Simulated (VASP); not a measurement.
Level of theory: rev-vdW-DF2, VASP's PBE PAW potentials (set 64) (plane waves; VASP).

VASP input:

**POSCAR**
```
TiC
1.0
  0.0000000000   2.1594744114   2.1594744114
  2.1594744114   0.0000000000   2.1594744114
  2.1594744114   2.1594744114   0.0000000000
Ti C
1 1
Cartesian
  0.0000000000   0.0000000000   0.0000000000
  2.1594744114   2.1594744114   2.1594744114
```

**KPOINTS**
```
k-points along high-symmetry lines
15
Line-mode
Reciprocal
  0.000000   0.000000   0.000000 ! GAMMA
  0.500000   0.000000   0.500000 ! X

  0.500000   0.000000   0.500000 ! X
  0.625000   0.250000   0.625000 ! U

  0.375000   0.375000   0.750000 ! K
  0.000000   0.000000   0.000000 ! GAMMA

  0.000000   0.000000   0.000000 ! GAMMA
  0.500000   0.500000   0.500000 ! L

  0.500000   0.500000   0.500000 ! L
  0.500000   0.250000   0.750000 ! W

  0.500000   0.250000   0.750000 ! W
  0.500000   0.000000   0.500000 ! X
```

INCAR:
```
SYSTEM = TiC
PREC = Accurate
ENCUT = 520
EDIFF = 1E-7
NELM = 100
ALGO = Normal
LREAL = .FALSE.
LASPH = .TRUE.
ISMEAR = 0
SIGMA = 0.05
GGA = MK
PARAM1 = 0.1234568
PARAM2 = 0.7114
ZAB_VDW = -1.8867
LUSE_VDW = .TRUE.
AGGAC = 0.0
LMAXMIX = 4
LWAVE = .FALSE.
LCHARG = .FALSE.
LORBIT = 11
ICHARG = 11
```

POTCAR, in this order: Ti_sv C (PBE.64 set). Program: vasp_std. Read from the step before: CHGCAR.

Output

**OUTCAR**
```
 ion  position               nearest neighbor table
   1  0.000  0.000  0.000-   2 2.16   2 2.16   2 2.16   2 2.16   2 2.16   2 2.16
   2  0.500  0.500  0.500-   1 2.16   1 2.16   1 2.16   1 2.16   1 2.16   1 2.16
  LATTYP: Found a face centered cubic cell.
 ALAT       =     4.3189488228
 Subroutine PRICEL returns:
 Original cell was already a primitive cell.
 Subroutine GETGRP returns: Found 48 space group operations
The static configuration has the point symmetry O_h .
The dynamic configuration has the point symmetry O_h .
 Subroutine INISYM returns: Found 48 space group operations
   k-points           NKPTS =     90   k-points in BZ     NKDIM =     90   number of bands    NBANDS=     12
   number of dos      NEDOS =    301   number of ions     NIONS =      2
   total plane-waves  NPLWV =  13824
   dimension x,y,z NGX =    24 NGY =   24 NGZ =   24
   dimension x,y,z NGXF=    48 NGYF=   48 NGZF=   48
   ions per type =               1   1
   PREC   = accura    normal or accurate (medium, high low for compatibility)
   ISTART =      0    job   : 0-new  1-cont  2-samecut
   ICHARG =     11    charge: 1-file 2-atom 10-const
   ISPIN  =      1    spin polarized calculation?
   LNONCOLLINEAR =      F non collinear calculations
   LSORBIT =      F    spin-orbit coupling
   INIWAV =      1    electr: 0-lowe 1-rand  2-diag
   ENCUT  =  520.0 eV  38.22 Ry    6.18 a.u.   5.68  5.68  5.68*2*pi/ulx,y,z
...
```

### OSZICAR
```
       N       E                     dE             d eps       ncg     rms          rms(c)
DAV:   1     0.122621222973E+03    0.12262E+03   -0.86792E+03  2164   0.164E+03
DAV:   2    -0.444286986697E+01   -0.12706E+03   -0.12172E+03  2272   0.381E+02
DAV:   3    -0.123406877018E+02   -0.78978E+01   -0.74266E+01  3056   0.912E+01
DAV:   4    -0.125942496440E+02   -0.25356E+00   -0.24991E+00  2728   0.150E+01
DAV:   5    -0.126032622377E+02   -0.90126E-02   -0.90039E-02  3036   0.243E+00
DAV:   6    -0.126034104933E+02   -0.14826E-03   -0.14825E-03  2636   0.258E-01
DAV:   7    -0.126034136683E+02   -0.31750E-05   -0.31736E-05  3128   0.303E-02
DAV:   8    -0.126034137786E+02   -0.11027E-06   -0.11127E-06  2140   0.332E-03
DAV:   9    -0.126034137850E+02   -0.63692E-08   -0.69791E-08  1464   0.674E-04
   1 F= -.12603414E+02 E0= -.12602667E+02  d E =-.149382E-02
```

**OUTCAR**
```
 val. band max:        9.7239238969   @ k =   0.5000   0.0536   0.5536

 cond. band min:       9.7460597721   @ k =   0.0714   0.0000   0.0714



 k-point     1 :       0.0000    0.0000    0.0000
  band No.  band energies     occupation
      1     -46.9681      2.00000
      2     -23.1074      2.00000
      3     -23.1074      2.00000
      4     -23.1074      2.00000
      5      -2.9263      2.00000
      6      10.0957      0.00000
      7      10.0957      0.00000
      8      10.0957      0.00000
      9      11.0988      0.00000
     10      11.0988      0.00000
     11      11.0990      0.00000
     12      11.1288      0.00000

 k-point     2 :       0.0357    0.0000    0.0357
  band No.  band energies     occupation
      1     -46.9668      2.00000
      2     -23.1137      2.00000
      3     -23.1096      2.00000
      4     -23.1096      2.00000
      5      -2.8875      2.00000
      6       9.9790      0.00000
      7       9.9790      0.00000
      8      10.0587      0.00000
      9      10.2235      0.00000
     10      11.1404      0.00000
     11      11.2488      0.00000
     12      11.2488      0.00000

 k-point     3 :       0.0714    0.0000    0.0714
  band No.  band energies     occupation
      1     -46.9630      2.00000
      2     -23.1319      2.00000
      3     -23.1161      2.00000
      4     -23.1161      2.00000
      5      -2.7733      2.00000
      6       9.3445      2.00000
      7       9.7461      0.88103
      8       9.7461      0.88099
      9       9.9512      0.00000
     10      11.1746      0.00000
     11      11.5781      0.00000
     12      11.5781      0.00000

 k-point     4 :       0.1071    0.0000    0.1071
  band No.  band energies     occupation
      1     -46.9570      2.00000
      2     -23.1611      2.00000
      3     -23.1264      2.00000
      4     -23.1264      2.00000
      5      -2.5898      2.00000
      6       8.5034      2.00000
      7       9.5102      2.00000
...
```

The density is held fixed in this step, so its total energy and stress have no physical meaning. The result is a metal: bands cross the Fermi level, and the printed valence band maximum and conduction band minimum don't enclose a band gap. The occupations come from k-points on the path alone, not from a full mesh.

The compound is TiC in the rock salt structure. It was relaxed first.
